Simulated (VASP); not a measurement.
# NbTe2 (fluorite type) (Fm-3m) in VASP: single point with PBE

Aim: the single point of NbTe2 (fluorite type) with PBE.

Program: VASP 6.6.1. These are calculated values, not measurements. Logs are shortened: lines on timing, memory, paths and dates and some standing lists are left out, and cuts for length are marked.

### 1 The cell of the first run

The structure is cubic, space group Fm-3m (No. 225). The conventional cell has a = 6.866 Å, b = 6.866 Å, c = 6.866 Å, α = 90.00°, β = 90.00°, γ = 90.00°. Nb (site symmetry m-3m) has 8 Te at 2.97 Å within 3.9 Å. Te (site symmetry -43m) has 4 Nb at 2.97 Å and 6 Te at 3.43 Å within 3.9 Å.

### 2 Single point, PBE

INCAR

```
PREC = Accurate
ENCUT = 500
EDIFF = 1E-6
ISMEAR = -1
SIGMA = 0.03
LREAL = False
LASPH = True
NELM = 120
ALGO = Normal
ISIF = 2
LWAVE = False
LCHARG = False
GGA = PE
NBANDS = 20
GGA_COMPAT = False
```

KPOINTS

```
regular mesh
0
Gamma
  9 9 9
```

POSCAR

```
NbTe2
1.0
    0.0000000000      3.4328801883      3.4328801883
    3.4328801883      0.0000000000      3.4328801883
    3.4328801883      3.4328801883      0.0000000000
Nb Te
1 2
Direct
    0.0000000000      0.0000000000      0.0000000000
    0.2500000000      0.2500000000      0.2500000000
    0.7500000000      0.7500000000      0.7500000000
```

Potentials or basis: VASP PAW PBE potentials, release 64 (Nb_sv, Te).

The run is started by

```bash
cat potpaw_PBE.64/Nb_sv/POTCAR potpaw_PBE.64/Te/POTCAR > POTCAR
mpirun -np 1 vasp_std > vasp.out
```

OUTCAR:

```text
PREC = Accurate
   ENCUT = 500
   EDIFF = 1E-6
   ISMEAR = -1
   LREAL = False
   LASPH = True
   NELM = 120
   ISIF = 2
   GGA = PE

 ion  position               nearest neighbor table
   1  0.000  0.000  0.000-   3 2.97   3 2.97   3 2.97   2 2.97   2 2.97   2 2.97   3 2.97   2 2.97

   2  0.250  0.250  0.250-   1 2.97   1 2.97   1 2.97   1 2.97   3 3.43   3 3.43   3 3.43   3 3.43
                             3 3.43   3 3.43
   3  0.750  0.750  0.750-   1 2.97   1 2.97   1 2.97   1 2.97   2 3.43   2 3.43   2 3.43   2 3.43
                             2 3.43   2 3.43

  LATTYP: Found a face centered cubic cell.
 ALAT       =     6.8657603766

  Lattice vectors:

 A1 = (   0.0000000000,   3.4328801883,   3.4328801883)
 A2 = (   3.4328801883,   0.0000000000,   3.4328801883)
 A3 = (   3.4328801883,   3.4328801883,   0.0000000000)

Analysis of symmetry for initial positions (statically):
=====================================================================
 Subroutine PRICEL returns:
 Original cell was already a primitive cell.

 Routine SETGRP: Setting up the symmetry group for a
 face centered cubic supercell.

 Subroutine GETGRP returns: Found 48 space group operations
 (whereof 48 operations were pure point group operations)
 out of a pool of 48 trial point group operations.

The static configuration has the point symmetry O_h .

Analysis of symmetry for dynamics (positions and initial velocities):
=====================================================================
 Subroutine PRICEL returns:
 Original cell was already a primitive cell.

 Routine SETGRP: Setting up the symmetry group for a
 face centered cubic supercell.

 Subroutine GETGRP returns: Found 48 space group operations
 (whereof 48 operations were pure point group operations)
 out of a pool of 48 trial point group operations.

The dynamic configuration has the point symmetry O_h .

 Subroutine INISYM returns: Found 48 space group operations
 (whereof 48 operations are pure point group operations),
 and found     1 'primitive' translations

----------------------------------------------------------------------------------------

                                     Primitive cell

  volume of cell :      80.9107

  direct lattice vectors                    reciprocal lattice vectors
     0.000000000  3.432880188  3.432880188    -0.145650291  0.145650291  0.145650291
     3.432880188  0.000000000  3.432880188     0.145650291 -0.145650291  0.145650291
     3.432880188  3.432880188  0.000000000     0.145650291  0.145650291 -0.145650291

  length of vectors
     4.854825720  4.854825720  4.854825720     0.252273705  0.252273705  0.252273705

  position of ions in fractional coordinates (direct lattice)
     0.000000000  0.000000000  0.000000000
     0.250000000  0.250000000  0.250000000
     0.750000000  0.750000000  0.750000000

  ion indices of the primitive-cell ions
   primitive index   ion index
                 1           1
                 2           2
                 3           3

----------------------------------------------------------------------------------------

 KPOINTS: regular mesh

Automatic generation of k-mesh.
 Grid dimensions read from file:
 generate k-points for:    9    9    9

 Generating k-lattice:

  Cartesian coordinates                     Fractional coordinates (reciprocal lattice)
    -0.016183366  0.016183366  0.016183366     0.111111111  0.000000000  0.000000000
     0.016183366 -0.016183366  0.016183366     0.000000000  0.111111111  0.000000000
     0.016183366  0.016183366 -0.016183366     0.000000000  0.000000000  0.111111111

  Length of vectors
     0.028030412  0.028030412  0.028030412

  Shift w.r.t. Gamma in fractional coordinates (k-lattice)
     0.000000000  0.000000000  0.000000000

 Subroutine IBZKPT returns following result:
 ===========================================

 Found     35 irreducible k-points:

 Following reciprocal coordinates:
            Coordinates               Weight
  0.000000  0.000000  0.000000      1.000000
  0.111111  0.000000  0.000000      8.000000
  0.222222  0.000000  0.000000      8.000000
  0.333333  0.000000  0.000000      8.000000
  0.444444  0.000000  0.000000      8.000000
  0.111111  0.111111  0.000000      6.000000
[... 16 lines left out ...]
 -0.333333  0.333333  0.000000     12.000000
  0.444444  0.444444  0.000000      6.000000
 [... further k-points ...]
   k-points           NKPTS =     35   k-points in BZ     NKDIM =     35   number of bands    NBANDS=     20
   number of dos      NEDOS =    301   number of ions     NIONS =      3
   total plane-waves  NPLWV =  46656
   dimension x,y,z NGX =    36 NGY =   36 NGZ =   36
   dimension x,y,z NGXF=    72 NGYF=   72 NGZF=   72
   ions per type =               1   2
   NGX,Y,Z   is equivalent  to a cutoff of  12.33, 12.33, 12.33 a.u.
   NGXF,Y,Z  is equivalent  to a cutoff of  24.66, 24.66, 24.66 a.u.
 SYSTEM =  unknown system
   PREC   = accura    normal or accurate (medium, high low for compatibility)
   ISTART =      0    job   : 0-new  1-cont  2-samecut
   ICHARG =      2    charge: 1-file 2-atom 10-const
   ISPIN  =      1    spin polarized calculation?
   LNONCOLLINEAR =      F non collinear calculations
   LSORBIT =      F    spin-orbit coupling
   LASPH  =      T    aspherical Exc in radial PAW
   ENCUT  =  500.0 eV  36.75 Ry    6.06 a.u.   8.85  8.85  8.85*2*pi/ulx,y,z
   NELM   =    120;   NELMIN=  2; NELMDL= -5     # of ELM steps
   EDIFF  = 0.1E-05   stopping-criterion for ELM
   LREAL  =      F    real-space projection
   EDIFFG = 0.1E-04   stopping-criterion for IOM
   NSW    =      0    number of steps for IOM
   IBRION =     -1    ionic relax: 0-MD 1-quasi-New 2-CG
   NFREE  =      0    steps in history (QN), initial steepest desc. (CG)
   ISIF   =      2    stress and relaxation
   ISYM   =      2    0-nonsym 1-usesym 2-fastsym
   POTIM  = 0.5000    time-step for ionic-motion
   TEBEG  =    0.0;   TEEND  =   0.0 temperature during run
   PSTRESS=    0.0 pullay stress
   NELECT =      25.0000    total number of electrons
   NUPDOWN=      -1.0000    fix difference up-down
   EMIN   =  10.00;   EMAX   =-10.00  energy-range for DOS
   EFERMI =   0.00;   METHOD = LEGACY
   ISMEAR =    -1;   SIGMA  =   0.03  broadening in eV -4-tet -1-fermi 0-gaus
   EFERMI_NEDOS =   21; number of points for ismear=-14 and -15
   IALGO  =     38    algorithm
   IMIX   =      4    mixing-type and parameters
     AMIX     =   0.40;   BMIX     =  1.00
     AMIX_MAG =   1.60;   BMIX_MAG =  1.00
  volume/ion in A,a.u.               =      26.97       182.00
  Fermi-wavevector in a.u.,A,eV,Ry     =   1.106758  2.091470 16.665971  1.224914
  Thomas-Fermi vector in A             =   2.243264
   LORBIT       =      0    0 simple, 1 ext, 2 COOP (PROOUT), +10 PAW based schemes
   GGA     = PE    functional components
   LHFCALC =     F    Hartree Fock is set to
   AEXX    =    0.0000 exact exchange contribution
   IVDW    =     0    specifies the selected vdW correction
   LEPSILON=     F    determine dielectric tensor
   LRPA    =     F    only Hartree local field effects (RPA)
 non-spin polarized calculation
  energy-cutoff  :      500.00
  volume of cell :       80.91
 maximum number of plane-waves:      2085
   NGX = 17   NGY = 17   NGZ = 17

 number of electron      25.0000002 magnetization

 Free energy of the ion-electron system (eV)
  ---------------------------------------------------
  ext. energy  EPLUGINS =         0.00000000
  ---------------------------------------------------
  free energy    TOTEN  =       -16.39254480 eV

  energy without entropy =      -16.36893127  energy(sigma->0) =      -16.38073803

 E-fermi :   8.0593     XC(G=0): -10.1022

 val. band max:        8.0559254890   @ k =  -0.3333   0.4444   0.2222
 cond. band min:       8.0616446950   @ k =  -0.4444   0.1111   0.0000
 fundamental gap:      0.0057192060
 Fermi energy:         8.0593235962

 k-point     1 :       0.0000    0.0000    0.0000
  band No.  band energies     occupation
      1     -47.2762      2.00000
      2     -23.3392      2.00000
      3     -23.3392      2.00000
      4     -23.3392      2.00000
      5      -5.1195      2.00000
      6      -1.3005      2.00000
[... 12 lines left out ...]
     19      11.4508      0.00000
     20      11.4508      0.00000

 k-point     2 :       0.1111    0.0000    0.0000
  band No.  band energies     occupation
      1     -47.2761      2.00000
      2     -23.3406      2.00000
      3     -23.3394      2.00000
      4     -23.3394      2.00000
      5      -5.0236      2.00000
      6      -1.5070      2.00000
[... 12 lines left out ...]
     19      12.1099      0.00000
     20      12.4184      0.00000

 k-point     3 :       0.2222    0.0000    0.0000
  band No.  band energies     occupation
      1     -47.2760      2.00000
      2     -23.3443      2.00000
      3     -23.3399      2.00000
      4     -23.3399      2.00000
      5      -4.7469      2.00000
      6      -1.9953      2.00000
[... 12 lines left out ...]
     19      12.9295      0.00000
     20      12.9295      0.00000

 k-point     4 :       0.3333    0.0000    0.0000
  band No.  band energies     occupation
      1     -47.2759      2.00000
      2     -23.3485      2.00000
      3     -23.3405      2.00000
      4     -23.3405      2.00000
      5      -4.3235      2.00000
      6      -2.5792      2.00000
[... 429 lines left out ...]
 k-point    23 :      -0.3333    0.3333    0.0000
  band No.  band energies     occupation
      1     -47.2757      2.00000
      2     -23.3480      2.00000
      3     -23.3474      2.00000
      4     -23.3421      2.00000
      5      -3.3895      2.00000
      6      -3.2819      2.00000
[... 12 lines left out ...]
     19      13.9242      0.00000
     20      15.4099      0.00000

 k-point    24 :       0.4444    0.4444    0.0000
  band No.  band energies     occupation
      1     -47.2757      2.00000
      2     -23.3518      2.00000
      3     -23.3432      2.00000
      4     -23.3432      2.00000
      5      -3.7214      2.00000
      6      -2.7625      2.00000
[... 12 lines left out ...]
     19      14.2015      0.00000
     20      14.7230      0.00000

 [... further k-points ...]

------------------------ aborting loop because EDIFF is reached ----------------------------------------

  FORCE on cell =-STRESS in cart. coord.  units (eV):
  Direction    XX          YY          ZZ          XY          YZ          ZX
  --------------------------------------------------------------------------------------
  -------------------------------------------------------------------------------------
  Total       -0.0403623     -0.0403623     -0.0403623     -0.0000000     -0.0000000      0.0000000
  in kB       -0.7992469     -0.7992469     -0.7992469     -0.0000000     -0.0000000      0.0000000
  external PRESSURE =      -0.7992469 kB  Pullay stress =       0.0000000 kB

 VOLUME and BASIS-vectors are now :
 -----------------------------------------------------------------------------
  energy-cutoff  :      500.00
  volume of cell :       80.91
      direct lattice vectors                 reciprocal lattice vectors
     0.000000000  3.432880188  3.432880188    -0.145650291  0.145650291  0.145650291
     3.432880188  0.000000000  3.432880188     0.145650291 -0.145650291  0.145650291
     3.432880188  3.432880188  0.000000000     0.145650291  0.145650291 -0.145650291

 POSITION                                       TOTAL-FORCE (eV/Angst)
 -----------------------------------------------------------------------------------
      0.00000      0.00000      0.00000         0.000000     -0.000000      0.000000
      1.71644      1.71644      1.71644         0.000000      0.000000     -0.000000
      5.14932      5.14932      5.14932        -0.000000     -0.000000      0.000000
 -----------------------------------------------------------------------------------
    total drift:                               -0.000000      0.000000      0.000000

  FREE ENERGIE OF THE ION-ELECTRON SYSTEM (eV)
  ---------------------------------------------------
  free  energy   TOTEN  =       -16.3925447997 eV

  energy  without entropy=      -16.3689312652  energy(sigma->0) =      -16.38073803
```

Wall time 56 s (1 thread of Intel Xeon 8481C, shared host); peak memory 0.23 GiB.

Results:

```
Free energy            : -16.3925 eV
Pressure               : -0.1 GPa
Band gap on the k mesh : zero (an odd number of electrons rules out a gap without spin polarisation)
```

Caveat: spin-orbit coupling is left out, which moves the levels of the heavy elements; an odd number of electrons without spin polarisation forces a metal; a magnetic or distorted state may lie lower.
